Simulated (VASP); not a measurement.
TePdSe, 3 atoms in the cell. The cell holds a slab with vacuum, 3 atoms: a = 3.656 Å, b = 3.656 Å, c = 32.000 Å, α = 90.00°, β = 90.00°, γ = 120.00°. The cell was built by a generator and needn't be a form met in nature.

```yaml
Program: VASP 6.6.1
Task: single point
Functional: PBE
Dispersion: D3(BJ)
Potentials_or_basis: VASP PAW PBE potentials, release 64 (Pd, Se, Te)
Cutoff: 520 eV
k_mesh: 15 × 15 × 1
Occupations: gaussian, width 0.1 eV
Spin: no spin polarisation
Dipole_correction: yes
Further_INCAR_settings: ALGO = Fast; EDIFF = 1e-07; NBANDS = 18
```

Potentials or basis: VASP PAW PBE potentials, release 64 (Pd, Se, Te).

Command:

```bash
$ cat potpaw_PBE.64/Pd/POTCAR potpaw_PBE.64/Se/POTCAR potpaw_PBE.64/Te/POTCAR > POTCAR
$ mpirun -np 1 vasp_std > vasp.out
```

Hardware: 1 thread of Intel(R) Xeon(R) 6975P-C (Granite Rapids), on a shared host.

Question: How long does it take, and how much memory?

Answer: Run time: 4.8 min on 1 thread of Intel(R) Xeon(R) 6975P-C (Granite Rapids) (shared host), peak memory 0.6 GiB. Counts: scf iterations 26, k points 27.
